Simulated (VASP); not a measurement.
These are LDA (Ceperley-Alder, Perdew-Zunger), VASP's LDA PAW potentials (set 64) (plane waves; VASP) values and carry that method's errors.

Input for VASP

**POSCAR**
```
Mg atom
1
   12.0000000000     0.0000000000     0.0000000000
    0.0000000000    12.5000000000     0.0000000000
    0.0000000000     0.0000000000    13.0000000000
Mg
1
Direct
  0.0000000000   0.0000000000   0.0000000000
```

**INCAR**
```
# general
SYSTEM =Mg atom
PREC   =Normal
ENCUT  =520
LREAL  =F
LASPH  =T
ISYM   =0

# electronic loop
EDIFF  =1E-6
NELM   =100
ALGO   =Normal

# smearing
ISMEAR =0
SIGMA  =0.01

# spin
ISPIN  =2
MAGMOM =0
NUPDOWN=0

# output
LWAVE  =T
LCHARG =F
LORBIT =10
```

File KPOINTS:
```
Automatic mesh
0
Gamma
1 1 1
0 0 0
```

POTCAR, in this order: Mg (LDA.64 set). Program: vasp_gam.

Output of the run:

### OUTCAR
```
 ion  position               nearest neighbor table
   1  0.000  0.000  0.000-
 Subroutine IBZKPT returns following result:
 Found      1 irreducible k-points:

 Following reciprocal coordinates:
            Coordinates               Weight
  0.000000  0.000000  0.000000      1.000000
   k-points           NKPTS =      1   k-points in BZ     NKDIM =      1   number of bands    NBANDS=      5
   number of dos      NEDOS =    301   number of ions     NIONS =      1
   total plane-waves  NPLWV = 392000
   dimension x,y,z NGX =    70 NGY =   70 NGZ =   80
   dimension x,y,z NGXF=   140 NGYF=  140 NGZF=  160
   ions per type =               1
   PREC   = normal    normal or accurate (medium, high low for compatibility)
   ISTART =      0    job   : 0-new  1-cont  2-samecut
   ICHARG =      2    charge: 1-file 2-atom 10-const
   ISPIN  =      2    spin polarized calculation?
   LNONCOLLINEAR =      F non collinear calculations
   LSORBIT =      F    spin-orbit coupling
   INIWAV =      1    electr: 0-lowe 1-rand  2-diag
   ENCUT  =  520.0 eV  38.22 Ry    6.18 a.u.  22.31 23.24 24.17*2*pi/ulx,y,z
   NELM   =    100;   NELMIN=  2; NELMDL= -5     # of ELM steps
   EDIFF  = 0.1E-05   stopping-criterion for ELM
   LREAL  =      F    real-space projection
   NLSPLINE    = F    spline interpolate recip. space projectors
   LMAXMIX     =    2 max onsite mixed and CHGCAR
   VOSKOWN=      0    Vosko Wilk Nusair interpolation
   EDIFFG = 0.1E-04   stopping-criterion for IOM
   NSW    =      0    number of steps for IOM
   NBLOCK =      1;   KBLOCK =      1    inner block; outer block
   IBRION =     -1    ionic relax: 0-MD 1-quasi-New 2-CG
   NFREE  =      0    steps in history (QN), initial steepest desc. (CG)
   ISIF   =      2    stress and relaxation
   ISYM   =      0    0-nonsym 1-usesym 2-fastsym
   TEIN   =    0.0    initial temperature
   TEBEG  =    0.0;   TEEND  =   0.0 temperature during run
   SMASS  =  -3.00    Nose mass-parameter (am)
   PSTRESS=    0.0 pullay stress
   NELECT =       2.0000    total number of electrons
...
```

OSZICAR:
```
       N       E                     dE             d eps       ncg     rms          rms(c)
DAV:   1     0.739810224061E+00    0.73981E+00   -0.11131E+02    20   0.734E+01
DAV:   2     0.663566683571E-02   -0.73317E+00   -0.73317E+00    40   0.152E+01
DAV:   3     0.105130669246E-02   -0.55844E-02   -0.55844E-02    20   0.165E+00
DAV:   4     0.928928551435E-03   -0.12238E-03   -0.12238E-03    20   0.200E-01
DAV:   5     0.923061499410E-03   -0.58671E-05   -0.58671E-05    20   0.474E-02    0.682E-03
DAV:   6     0.922963277933E-03   -0.98221E-07   -0.37386E-06    20   0.124E-02
   1 F= 0.92296328E-03 E0= 0.92296328E-03  d E =-.467264E-16  mag=    -0.0000
```

**OUTCAR**
```
------------------------ aborting loop because EDIFF is reached ----------------------------------------
  FORCE on cell =-STRESS in cart. coord.  units (eV):
  Direction    XX          YY          ZZ          XY          YZ          ZX
  --------------------------------------------------------------------------------------
  Total       -0.0038221     -0.0025319     -0.0019017      0.0000247     -0.0000174      0.0000044
  in kB       -0.0031404     -0.0020803     -0.0015625      0.0000203     -0.0000143      0.0000036
  external PRESSURE =      -0.0022610 kB  Pullay stress =       0.0000000 kB
  volume of cell :     1950.00
      direct lattice vectors                 reciprocal lattice vectors
    12.000000000  0.000000000  0.000000000     0.083333333  0.000000000  0.000000000
     0.000000000 12.500000000  0.000000000     0.000000000  0.080000000  0.000000000
     0.000000000  0.000000000 13.000000000     0.000000000  0.000000000  0.076923077
 POSITION                                       TOTAL-FORCE (eV/Angst)
 -----------------------------------------------------------------------------------
      0.00000      0.00000      0.00000        -0.000007      0.000015      0.000016
 -----------------------------------------------------------------------------------
    total drift:                               -0.000007      0.000015      0.000016
  FREE ENERGIE OF THE ION-ELECTRON SYSTEM (eV)
  ---------------------------------------------------
  free  energy   TOTEN  =         0.0009229633 eV

  energy  without entropy=        0.0009229633  energy(sigma->0) =        0.00092296

 total charge

# of ion       s       p       d       tot
------------------------------------------
    1        0.370   0.000   0.000   0.370

 magnetization (x)

# of ion       s       p       d       tot
------------------------------------------
    1        0.000   0.000  -0.000   0.000
```
(Selected blocks of OUTCAR.)

The atom is in its closed-shell 3s² ground state, with no moment.

The cell is a free atom in a box.
